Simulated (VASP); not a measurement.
These are optB88-vdW, VASP's PBE PAW potentials (set 64) (plane waves; VASP) values and carry that method's errors.

VASP ran on this input.

### INCAR
```
ICHARG = 11   # fixed density
EDIFF = 1E-7   # SCF stop (eV)
LWAVE = F
LREAL = F   # projection in real space or not
SYSTEM = Eu
ALGO = Normal   # blocked Davidson
PARAM1 = 0.1833333333
LORBIT = 11
GGA = BO
PARAM2 = 0.22
LUSE_VDW = T
ISMEAR = 0   # Gaussian
LASPH = T   # aspherical one-centre terms
NELM = 100   # most electronic steps
ENCUT = 520
PREC = Accurate
LMAXMIX = 6
SIGMA = 0.05   # width (eV)
LCHARG = F
AGGAC = 0.0
```

### KPOINTS
```
k-points along high-symmetry lines
15
Line-mode
Reciprocal
  0.000000   0.000000   0.000000 ! GAMMA
  0.500000  -0.500000   0.500000 ! H

  0.500000  -0.500000   0.500000 ! H
  0.000000  -0.000000   0.500000 ! N

  0.000000  -0.000000   0.500000 ! N
  0.000000   0.000000   0.000000 ! GAMMA

  0.000000   0.000000   0.000000 ! GAMMA
  0.250000   0.250000   0.250000 ! P

  0.250000   0.250000   0.250000 ! P
  0.500000  -0.500000   0.500000 ! H

  0.250000   0.250000   0.250000 ! P
  0.000000  -0.000000   0.500000 ! N
```

POSCAR:
```
Eu
1.0
 -2.1640681183   2.1640681183   2.1640681183
  2.1640681183  -2.1640681183   2.1640681183
  2.1640681183   2.1640681183  -2.1640681183
Eu
1
Cartesian
  0.0000000000   0.0000000000   0.0000000000
```

POTCAR, in this order: Eu_2 (PBE.64 set). Program: vasp_std. Read from the step before: CHGCAR.

What VASP printed:

### OSZICAR
```
       N       E                     dE             d eps       ncg     rms          rms(c)
DAV:   1     0.134642694972E+02    0.13464E+02   -0.39583E+03  1480   0.833E+02
DAV:   2     0.442639755015E+00   -0.13022E+02   -0.12504E+02  1928   0.108E+02
DAV:   3     0.206149777305E+00   -0.23649E+00   -0.20683E+00  2032   0.107E+01
DAV:   4     0.204068210636E+00   -0.20816E-02   -0.20813E-02  2184   0.131E+00
DAV:   5     0.204051753976E+00   -0.16457E-04   -0.16457E-04  2104   0.734E-02
DAV:   6     0.204051745667E+00   -0.83088E-08   -0.79662E-08  2184   0.299E-03
   1 F= 0.20405175E+00 E0= 0.20439321E+00  d E =-.682928E-03
```

**OUTCAR**
```
 val. band max:        1.9766872108   @ k =   0.2857  -0.2857   0.5000

 cond. band min:       2.0202412567   @ k =   0.1964   0.1964   0.1964



 k-point     1 :       0.0000    0.0000    0.0000
  band No.  band energies     occupation
      1     -16.5334      2.00000
      2     -16.5334      2.00000
      3     -16.5334      2.00000
      4      -1.9420      2.00000
      5       4.5309      0.00000
      6       4.5309      0.00000
      7       4.5309      0.00000
      8       6.3294      0.00000

 k-point     2 :       0.0357   -0.0357    0.0357
  band No.  band energies     occupation
      1     -16.5444      2.00000
      2     -16.5382      2.00000
      3     -16.5382      2.00000
      4      -1.8773      2.00000
      5       4.5085      0.00000
      6       4.5085      0.00000
      7       4.5630      0.00000
      8       6.1793      0.00000

 k-point     3 :       0.0714   -0.0714    0.0714
  band No.  band energies     occupation
      1     -16.5760      2.00000
      2     -16.5524      2.00000
      3     -16.5524      2.00000
      4      -1.6866      2.00000
      5       4.4518      0.00000
      6       4.4518      0.00000
      7       4.6589      0.00000
      8       5.7858      0.00000

 k-point     4 :       0.1071   -0.1071    0.1071
  band No.  band energies     occupation
      1     -16.6237      2.00000
      2     -16.5754      2.00000
      3     -16.5754      2.00000
      4      -1.3799      2.00000
      5       4.3861      0.00000
      6       4.3861      0.00000
      7       4.8175      0.00000
      8       5.2572      0.00000

 k-point     5 :       0.1429   -0.1429    0.1429
  band No.  band energies     occupation
      1     -16.6813      2.00000
      2     -16.6062      2.00000
      3     -16.6062      2.00000
      4      -0.9733      2.00000
      5       4.3408      0.00000
      6       4.3408      0.00000
      7       4.6778      0.00000
      8       5.0364      0.00000
...
```

The 4f electrons are frozen in the core of the lanthanide potential, so 4f levels and their magnetism are missing. Eu is a metal: band 5 is filled at some k-points of the path and empty at others, so the printed band maximum and minimum only bracket the Fermi level on this path and don't mark a gap. The density is held fixed in this step, so its total energy and stress have no physical meaning.

The compound is Eu in the bcc structure. It was relaxed first, which changed the volume by -16 %.
